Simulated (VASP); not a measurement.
# ZrSi₃₁C₃₁: zero-field splitting by spin-spin coupling

ZrSi₃₁C₃₁, defect, 63 atoms in the cell. PBE, spin-spin zero-field splitting; PAW potentials Si, C, Zr_sv (PBE set).

Spin moment (muB): 2.

## Input

INCAR.step1:
```
SYSTEM = ZrSi31C31
PREC = Normal
ENCUT = 400
EDIFF = 1E-6
NELM = 200
ALGO = Normal
ISMEAR = 0
SIGMA = 0.01
LREAL = Auto
LASPH = .True.
LMAXMIX = 4
LORBIT = 11
LWAVE = .True.
LCHARG = .False.
GGA = PE
ISYM = 0
ISPIN = 2
MAGMOM = 0.0317 0.0317 0.0317 0.0317 0.0317 0.0317 0.0317 0.0317 0.0317 0.0317 0.0317 0.0317 0.0317 0.0317 0.0317 0.0317 0.0317 0.0317 0.0317 0.0317 0.0317 0.0317 0.0317 0.0317 0.0317 0.0317 0.0317 0.0317 0.0317 0.0317 0.0317 0.0317 0.0317 0.0317 0.0317 0.0317 0.0317 0.0317 0.0317 0.0317 0.0317 0.0317 0.0317 0.0317 0.0317 0.0317 0.0317 0.0317 0.0317 0.0317 0.0317 0.0317 0.0317 0.0317 0.0317 0.0317 0.0317 0.0317 0.0317 0.0317 0.0317 0.0317 0.0317
NBANDS = 154
IBRION = 2
NSW = 80
EDIFFG = -0.01
NUPDOWN = 2
```

INCAR.step2, as INCAR.step1 but for:
```
- LREAL = Auto
- LASPH = .True.
- LWAVE = .True.
- LCHARG = .False.
- ISYM = 0
- IBRION = 2
- NSW = 80
- EDIFFG = -0.01
+ LREAL = False
+ LASPH = True
+ LWAVE = False
+ LCHARG = False
+ ISYM = 3
+ LDMATRIX = True
+ PRECFOCK = Fast
```

KPOINTS:
```
k-points
0
Gamma
  1 1 1
```

POSCAR.step1:
```
ZrSi31C31
1.0
    8.7600000000      0.0000000000      0.0000000000
    0.0000000000      8.7600000000      0.0000000000
    0.0000000000      0.0000000000      8.7600000000
Si C Zr
31 31 1
Direct
    0.0003884000      0.2515984400      0.2483055600
    0.2509944100     -0.0002761300      0.2498469600
    0.2500099500      0.2503955800      0.0018917400
   -0.0021161100      0.0000502700      0.4991820900
    0.0013308400      0.2495170200      0.7505214300
    0.2495462300      0.0007626200      0.7511584500
    0.2495463500      0.2500560200      0.4983785800
    0.0003486300      0.5009774700     -0.0006340200
    0.0012789500      0.7476332100      0.2478866000
    0.2484152500      0.4994465800      0.2500212500
    0.2499099700      0.7499234100      0.0008260000
   -0.0005389500      0.4985575600      0.4985801500
    0.0024117200      0.7473149400      0.7497987100
    0.2516642800      0.5005517900      0.7490530200
    0.2500025000      0.7509862100      0.5013791700
    0.4989733500      0.0008681000      0.0002882400
    0.5012607400      0.2515872300      0.2496081000
    0.7483452100      0.0004518700      0.2520281100
    0.7507826300      0.2502627400      0.0027409200
    0.4988127600      0.0010308100      0.4993488200
    0.5000566600      0.2501023300      0.7517290400
    0.7489314900     -0.0006108300      0.7481815600
    0.7505561600      0.2494769000      0.5004817000
    0.4987748100      0.4995897400      0.0011859900
    0.4998010100      0.7507142000      0.2506031100
    0.7495968300      0.4982194700      0.2511248900
    0.7501948700      0.7511224700     -0.0022975900
    0.4981111800      0.4975539600      0.4989990400
    0.5011894400      0.7506461100      0.7499610100
    0.7501498200      0.5008684800      0.7496550800
    0.7504521300      0.7501597700      0.4975033800
    0.1245607000      0.1265510900      0.1245481000
    0.1248366600      0.3743072300      0.3744467700
    0.3762831200      0.1246939700      0.3738333900
    0.3714482200      0.3743462300      0.1227547800
    0.1229180900      0.1259077400      0.6258089900
    0.1228114000      0.3759720100      0.8755243800
    0.3741055200      0.1258383300      0.8731431000
    0.3736250800      0.3733565200      0.6237311600
    0.1260030700      0.6234775900      0.1236857300
    0.1239135900      0.8752231300      0.3746122200
    0.3759844100      0.6241879400      0.3735280500
    0.3744244900      0.8750397900      0.1239336700
    0.1253127800      0.6270677500      0.6243285100
    0.3750414300      0.6265334500      0.8742490800
    0.3740204800      0.8737379300      0.6254398200
    0.6255717000      0.1248137200      0.1250303500
    0.6264350400      0.3759699200      0.3733787300
    0.8749663300      0.1250960800      0.3757967500
    0.8747186500      0.3742358400      0.1244486100
    0.6229408100      0.1249404600      0.6242876400
    0.6255003800      0.3737953800      0.8744682500
    0.8738479000      0.1237471200      0.8757617700
    0.8744312700      0.3754682100      0.6236826200
    0.6250702200      0.6230304400      0.1244117200
    0.6243829900      0.8756209400      0.3751604700
    0.8747545400      0.6259096000      0.3751712100
    0.8755661200      0.8758265200      0.1248756900
    0.6246161000      0.6253237400      0.6244746400
    0.6253919900      0.8762131800      0.8759236500
    0.8745139400      0.6234835100      0.8748847600
    0.8748049200      0.8762086500      0.6245113700
   -0.0002907900      0.0007853900     -0.0005970500
```

Commands (each step's output is kept before the next begins):
```
cat potpaw_PBE.64/Si/POTCAR potpaw_PBE.64/C/POTCAR potpaw_PBE.64/Zr_sv/POTCAR > POTCAR
cp INCAR.step1 INCAR
cp POSCAR.step1 POSCAR
mpirun -np 4 vasp_gam > vasp.out
cp CONTCAR POSCAR
rm WAVECAR CHG
cp INCAR.step2 INCAR
mpirun -np 4 vasp_gam > vasp.out
```

## Result

- D (MHz): 170
- D (cm^-1): 0.006
- E (MHz): 3

Limits: The spin-orbit part of D isn't included; other total spins weren't compared; the defect repeats every 8.8 Å, so neighbours still act on it; the spin is spread over the host, so D depends on the cell.

VASP 6.6.1 took 983 s on 4 cores (AMD EPYC 7R43 (Zen 3)), a shared host.
